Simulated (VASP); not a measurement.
```xyz
2
Lattice="0.0000 2.7015 2.7015 2.7015 0.0000 2.7015 2.7015 2.7015 0.0000" Properties=species:S:1:pos:R:3 pbc="T T T"
Si     1.3507     1.3507     1.3507
Si     0.0000     0.0000     0.0000
```

These are LDA (Ceperley-Alder, Perdew-Zunger), VASP's LDA PAW potentials (set 64) (plane waves; VASP) values and carry that method's errors. Numerical set-up: 400 eV cut-off, 15×15×15 Γ-centred mesh, Gaussian smearing of 0.010 eV, potentials Si.

### Question
Give the electronic dielectric tensor ε∞ (DFPT, local fields included).

### Answer

```
13.3  0.00  0.00
0.00  13.3  0.00
0.00  0.00  13.3
```

### Question
Give the Born effective charges.

### Answer

| atom | Z*xx | Z*yy | Z*zz | mean |
|---|---|---|---|---|
| Si1 | 0.00 | 0.00 | 0.00 | 0.00 |
| Si2 | 0.00 | 0.00 | 0.00 | 0.00 |

### Question
Which frequencies do the optical Γ-point modes have (no LO-TO splitting)?

### Answer
513 (×3) cm⁻¹.

The structure comes from a computed database's Si entry (Fd-3m); how it stands against other phases isn't given here. It was relaxed first.
